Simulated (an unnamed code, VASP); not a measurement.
# Zr2CO2: VASP beside the unnamed code, part 2 of 2

Wanted: the spread between two codes on one cell, functional and k mesh. Of the first pair: The structure shown is the start of the unnamed-code relaxation below; VASP solves that cell, so the two are compared at the walk's first step.

VASP 6.6.1 and the unnamed code.

So far: Set-up; the unnamed code: relaxation, PBE.

## 3. VASP: single point, PBE, start cell, pair 1

Level of this step: PBE; plane waves and PAW (C, Zr_sv, O) (VASP).

The same cell, functional, mesh and smearing now go to VASP, with its own data sets.

Lines of VASP's logs that name or quote its potential files are left out.

Contents of INCAR:

```
SYSTEM = Zr2CO2
PREC = Accurate
ENCUT = 520
EDIFF = 1E-06
NELM = 120
ISMEAR = -1
SIGMA = 0.02
LREAL = .FALSE.
ALGO = Normal
GGA = PE
NBANDS = 26
LASPH = .TRUE.
LORBIT = 11
LWAVE = .FALSE.
LCHARG = .FALSE.
ISIF = 2
LDIPOL = .TRUE.
IDIPOL = 3
DIPOL = 0.5 0.5 0.5
LVHAR = .TRUE.
GGA_COMPAT = .FALSE.
EFERMI = MIDGAP
NELMDL = -8
KPAR = 2
```

Contents of POSCAR:

```
Zr2CO2
1.0
    3.5441350000      0.0000000000      0.0000000000
   -1.7720680000      3.0693110000      0.0000000000
    0.0000000000      0.0000000000     36.6000000000
C Zr O
1 2 2
Direct
    0.0000000000      0.0000000000      0.5000000000
    0.3333333333      0.6666666667      0.5341530055
    0.6666666667      0.3333333333      0.4658469945
    0.6666666667      0.3333333333      0.5642076503
    0.3333333333      0.6666666667      0.4357923497
```

Contents of KPOINTS:

```
Automatic mesh
0
Gamma
9 9 1
0 0 0
```

Potentials, in the order of the species: C, Zr_sv and O (PBE family, release 64).

Launch:

```bash
mpirun -np 2 vasp_std
```

Numbers of over 12 decimals in the logs are rounded to 6 here.

Output:

```text
[banner, memory and clock lines left out]
running    2 mpi-ranks, on    1 nodes
 distrk:  each k-point on    1 cores,    2 groups
 distr:  one band on    1 cores,    1 groups

 POSCAR found type information on POSCAR C ZrO
 POSCAR found :  3 types and       5 ions
 LDA part: xc-table for (Slater+PW92), standard interpolation
 POSCAR, INCAR and KPOINTS ok, starting setup
 FFT: planning ... GRIDC
 FFT: planning ... GRID_SOFT
 FFT: planning ... GRID
 WAVECAR not read
 entering main loop
       N       E                     dE             d eps       ncg     rms          rms(c)
DAV:   1     0.363642715512E+03    0.36364E+03   -0.18315E+04   816   0.118E+03
DAV:   2     0.843321994355E+00   -0.36280E+03   -0.35454E+03   850   0.309E+02
DAV:   3    -0.531118332258E+02   -0.53955E+02   -0.53664E+02   930   0.108E+02
DAV:   4    -0.560401788513E+02   -0.29283E+01   -0.29209E+01   972   0.241E+01
DAV:   5    -0.561310814371E+02   -0.90903E-01   -0.90876E-01   936   0.360E+00
DAV:   6    -0.561328913592E+02   -0.18099E-02   -0.18097E-02   944   0.572E-01
DAV:   7    -0.561329247076E+02   -0.33348E-04   -0.33347E-04   928   0.775E-02
DAV:   8    -0.561329256474E+02   -0.93978E-06   -0.93965E-06   960   0.129E-02    0.247E+01
DAV:   9    -0.462694306208E+02    0.98635E+01   -0.78846E+01   734   0.416E+01    0.115E+01
DAV:  10    -0.456791108764E+02    0.59032E+00   -0.12473E+01   816   0.173E+01    0.589E+00
DAV:  11    -0.455276593693E+02    0.15145E+00   -0.19067E+00   892   0.795E+00    0.231E+00
DAV:  12    -0.454862631340E+02    0.41396E-01   -0.35658E-01   766   0.340E+00    0.593E-01
DAV:  13    -0.454905334019E+02   -0.42703E-02   -0.48835E-02   894   0.117E+00    0.360E-01
DAV:  14    -0.454888385433E+02    0.16949E-02   -0.90474E-03   888   0.487E-01    0.970E-02
[...]
DAV:  19    -0.454890803515E+02   -0.17247E-03   -0.27713E-05   702   0.183E-02    0.331E-03
DAV:  20    -0.454891387760E+02   -0.58424E-04   -0.32640E-06   682   0.927E-03    0.274E-03
DAV:  21    -0.454892070146E+02   -0.68239E-04   -0.42475E-06   628   0.729E-03    0.136E-03
DAV:  22    -0.454892270260E+02   -0.20011E-04   -0.36172E-07   488   0.269E-03    0.977E-04
DAV:  23    -0.454892488546E+02   -0.21829E-04   -0.10041E-06   528   0.291E-03    0.521E-04
DAV:  24    -0.454892543952E+02   -0.55406E-05   -0.16713E-07   448   0.141E-03    0.241E-04
DAV:  25    -0.454892569526E+02   -0.25574E-05   -0.75154E-08   384   0.974E-04    0.194E-04
DAV:  26    -0.454892577860E+02   -0.83348E-06   -0.27943E-08   354   0.568E-04
   1 F= -.45489258E+02 E0= -.45489258E+02  d E =-.213095E-11
```

OUTCAR, selected parts (step 3):

```text
ion  position               nearest neighbor table
   1  0.000  0.000  0.500-   3 2.40   2 2.40   3 2.40   2 2.40   2 2.40   3 2.40
   2  0.333  0.667  0.534-   4 2.32   4 2.32   4 2.32   1 2.40   1 2.40   1 2.40   3 3.23   3 3.23
                             3 3.23
   3  0.667  0.333  0.466-   5 2.32   5 2.32   5 2.32   1 2.40   1 2.40   1 2.40   2 3.23   2 3.23
                             2 3.23
   4  0.667  0.333  0.564-   2 2.32   2 2.32   2 2.32
   5  0.333  0.667  0.436-   3 2.32   3 2.32   3 2.32

  LATTYP: Found a hexagonal cell.
 ALAT       =     3.5441350000
 C/A-ratio  =    10.3269203910

 Subroutine GETGRP returns: Found 12 space group operations
 (whereof 12 operations were pure point group operations)

The static configuration has the point symmetry D_3d.

 Found     12 irreducible k-points:

   k-points           NKPTS =     12   k-points in BZ     NKDIM =     12   number of bands    NBANDS=     26

   dimension x,y,z NGX =    28 NGY =   28 NGZ =  280
   dimension x,y,z NGXF=    56 NGYF=   56 NGZF=  560

   ENCUT  =  520.0 eV  38.22 Ry    6.18 a.u.   6.59  6.59 68.05*2*pi/ulx,y,z

   NELECT =      40.0000    total number of electrons

 k-points in reciprocal lattice and weights: Automatic mesh
   0.00000000  0.00000000  0.00000000       0.012
   0.11111111  0.00000000  0.00000000       0.074
   0.22222222  0.00000000  0.00000000       0.074
   0.33333333  0.00000000  0.00000000       0.074
   0.44444444  0.00000000  0.00000000       0.074
   0.11111111  0.11111111  0.00000000       0.074
   0.22222222  0.11111111  0.00000000       0.148
   0.33333333  0.11111111  0.00000000       0.148
   0.44444444  0.11111111  0.00000000       0.074
   0.22222222  0.22222222  0.00000000       0.074
   0.33333333  0.22222222  0.00000000       0.148
   0.33333333  0.33333333  0.00000000       0.025

 dipolmoment           0.000000      0.000000      0.000000 electrons x Angstroem

 average (electrostatic) potential at core
       1 -57.7779       2 -88.5007       3 -88.5007       4 -78.7464       5 -78.7464

 E-fermi :  -4.3285

 k-point     1 :       0.0000    0.0000    0.0000
  band No.  band energies     occupation
    ...
     16      -7.1536      2.00000
     17      -6.7217      2.00000
     18      -4.9594      2.00000
     19      -4.9332      2.00000
     20      -4.9332      2.00000
     21      -3.3526      0.00000
     22      -3.3526      0.00000
     23      -2.3373      0.00000
     24      -0.9897      0.00000
     25      -0.9897      0.00000
    ...

 k-point     2 :       0.1111    0.0000    0.0000
  band No.  band energies     occupation
    ...
     16      -7.1109      2.00000
     17      -6.5860      2.00000
     18      -5.5722      2.00000
     19      -5.2609      2.00000
     20      -4.8530      2.00000
     21      -3.2538      0.00000
     22      -2.9539      0.00000
     23      -2.2617      0.00000
     24      -0.9178      0.00000
     25      -0.8908      0.00000
    ...

 k-point     3 :       0.2222    0.0000    0.0000
  band No.  band energies     occupation
    ...
     16      -7.0322      2.00000
     17      -6.8349      2.00000
     18      -5.9987      2.00000
     19      -5.7008      2.00000
     20      -4.9530      2.00000
     21      -3.4751      0.00000
     22      -2.2961      0.00000
     23      -1.8155      0.00000
     24      -0.8695      0.00000
     25      -0.5489      0.00000
    ...

  Total      -13.7607264    -13.7607269     -1.4805188      0.0000022      0.0000000      0.0000000
  in kB      -55.3757605    -55.3757625     -5.9578870      0.0000090      0.0000000      0.0000000
  external PRESSURE =     -38.9031367 kB  Pullay stress =       0.0000000 kB

  energy-cutoff  :      520.00
  volume of cell :      398.14
      direct lattice vectors                 reciprocal lattice vectors
     3.544135000  0.000000000  0.000000000     0.282156295  0.162903056  0.000000000
    -1.772068000  3.069311000  0.000000000     0.000000000  0.325806020  0.000000000
     0.000000000  0.000000000 36.600000000     0.000000000  0.000000000  0.027322404

 POSITION                                       TOTAL-FORCE (eV/Angst)
 -----------------------------------------------------------------------------------
      0.00000      0.00000     18.30000         0.000000      0.000000      0.000000
     -0.00000      2.04621     19.55000         0.000000      0.000000      4.363068
      1.77207      1.02310     17.05000         0.000000      0.000000     -4.363068
      1.77207      1.02310     20.65000        -0.000000      0.000000     -2.621712
     -0.00000      2.04621     15.95000        -0.000000     -0.000000      2.621712
 -----------------------------------------------------------------------------------
    total drift:                                0.000000      0.000000      0.000000

  FREE ENERGIE OF THE ION-ELECTRON SYSTEM (eV)
  ---------------------------------------------------
  free  energy   TOTEN  =       -45.4892577860 eV

  energy  without entropy=      -45.4892577860  energy(sigma->0) =      -45.48925779

 vacuum level on the upper side and lower side of the slab         2.357         2.357

 total charge
# of ion       s       p       d       tot
------------------------------------------
    1        0.865   1.487   0.000   2.352
    2        2.158   6.017   1.348   9.523
    3        2.158   6.017   1.348   9.523
    4        1.569   3.332   0.000   4.901
    5        1.569   3.332   0.000   4.901
--------------------------------------------------
tot          8.319  20.185   2.695  31.199

[... 3 further parts left out ...]
```

## 4. Comparison

Known differences besides the potentials themselves: the unnamed code cuts the interaction across the vacuum, VASP repeats the sheet with a dipole correction (LDIPOL); the cutoff is 420 eV in the unnamed code and 520 eV in VASP. Total energies have different zeros and are not compared.

Forces (eV/Å; atoms numbered as in POSCAR):

```tsv
atom	unnamed code x, y, z	VASP x, y, z
C1	0.000, 0.000, 0.000	0.000, 0.000, 0.000
Zr2	0.000, 0.000, 4.364	0.000, 0.000, 4.363
Zr3	0.000, 0.000, -4.364	0.000, 0.000, -4.363
O4	0.000, 0.000, -2.635	0.000, 0.000, -2.622
O5	0.000, 0.000, 2.635	0.000, 0.000, 2.622
```

The forces differ by 5.0 meV/Å r.m.s., which is 0.3 % of the r.m.s. force of 1.859 eV/Å (both taken over all components). Where the cell holds vacuum, a pressure given here is an average over it and none of the material.

## 5. The unnamed code: relaxation, PBE

This run makes the geometry at which the two programs are then compared.

The structure compared here is the end of the unnamed-code relaxation.

This is the run of step 2 again, met here at its other cell.

## 6. VASP: single point, PBE, relaxed cell, pair 2

The same cell, functional, mesh and smearing now go to VASP, with its own data sets.

INCAR is that of step 3.

Contents of POSCAR:

```
Zr2CO2
1.0
    3.3074556946      0.0000000000      0.0000000000
   -1.6537278473      2.8643406534      0.0000000000
    0.0000000000      0.0000000000     36.6000000000
C Zr O
1 2 2
Direct
    0.0000000000      0.0000000000      0.5000000000
    0.3333333333      0.6666666667      0.5382016355
    0.6666666667      0.3333333333      0.4617983645
    0.6666666667      0.3333333333      0.5632959924
    0.3333333333      0.6666666667      0.4367040076
```

KPOINTS is that of step 3.

Launch:

```bash
mpirun -np 2 vasp_std
```

Output:

```text
[... set-up lines as in an earlier step ...]
 entering main loop
       N       E                     dE             d eps       ncg     rms          rms(c)
DAV:   1     0.409233729583E+03    0.40923E+03   -0.18746E+04   784   0.122E+03
DAV:   2    -0.409098310350E+00   -0.40964E+03   -0.40042E+03   850   0.328E+02
DAV:   3    -0.544534404107E+02   -0.54044E+02   -0.53750E+02   916   0.114E+02
DAV:   4    -0.573183442338E+02   -0.28649E+01   -0.28588E+01   940   0.253E+01
[...]
DAV:  25    -0.473589545294E+02   -0.14519E-05   -0.33807E-08   440   0.696E-04    0.147E-04
DAV:  26    -0.473589558778E+02   -0.13484E-05   -0.15413E-08   390   0.419E-04    0.454E-05
DAV:  27    -0.473589559745E+02   -0.96710E-07   -0.22845E-09   336   0.202E-04
   1 F= -.47358956E+02 E0= -.47358956E+02  d E =-.206247E-11
```

Parts of OUTCAR (step 6):

```text
  Total        0.1377389      0.1377389      0.0247793     -0.0000000      0.0000000      0.0000000
  in kB        0.6364545      0.6364545      0.1144986     -0.0000000      0.0000000      0.0000000
  external PRESSURE =       0.4624692 kB  Pullay stress =       0.0000000 kB

 POSITION                                       TOTAL-FORCE (eV/Angst)
 -----------------------------------------------------------------------------------
      0.00000      0.00000     18.30000         0.000000      0.000000      0.000000
     -0.00000      1.90956     19.69818        -0.000000      0.000000     -0.011286
      1.65373      0.95478     16.90182         0.000000      0.000000      0.011286
      1.65373      0.95478     20.61663         0.000000     -0.000000      0.026585
     -0.00000      1.90956     15.98337         0.000000      0.000000     -0.026585
 -----------------------------------------------------------------------------------
    total drift:                                0.000000     -0.000000      0.000000

  FREE ENERGIE OF THE ION-ELECTRON SYSTEM (eV)
  ---------------------------------------------------
  free  energy   TOTEN  =       -47.3589559745 eV

  energy  without entropy=      -47.3589559745  energy(sigma->0) =      -47.35895597

[... 1 part as in an earlier step ...]

[... 2 further parts left out ...]
[key lines of the parts left out:]
E-fermi :  -2.3994
```

## 7. Side by side

The two programs side by side:

```tsv
quantity	unnamed code	VASP	difference
gap on the k mesh (eV)	0.987	0.985	+0.002
```

The largest component of a force difference here is 26 meV/Å. A gap on the mesh is an upper bound, since the band edges may lie between its points. Where the cell holds vacuum, a pressure given here is an average over it and none of the material.

## 8. What came out

| Quantity | Value |
| --- | --- |
| r.m.s. force difference (single point, PBE, start cell, pair 1) | 0.27 % of the r.m.s. force |
| difference in gap on the k mesh (single point, PBE, relaxed cell, pair 2) | 0.0021 eV |
| r.m.s. force difference (single point, PBE, relaxed cell, pair 2) | 10 meV/Å |

What this shows: The r.m.s. force difference is 10 meV/Å (single point, PBE, relaxed cell, pair 2), within the 12 meV/Å picked in this series as the mark of a large difference. Such differences can come from data sets, numerical settings and the points named under the comparisons, not from the functional's error against experiment.

[Lines on the potential files, build, host, timing and source positions are cut from VASP's logs without a mark.]

[Logs are printed without paths, hosts, clocks, repeated set-up lines and the standing remarks that a program may print on its own settings, such as how far it seeks lower states.]

[Hosts, paths, dates, database ids (printed as entryN), source tags and the programs' standing remarks are cut or masked in the printed files.]

[VASP runs that did not converge can be left out without a line of their own.]
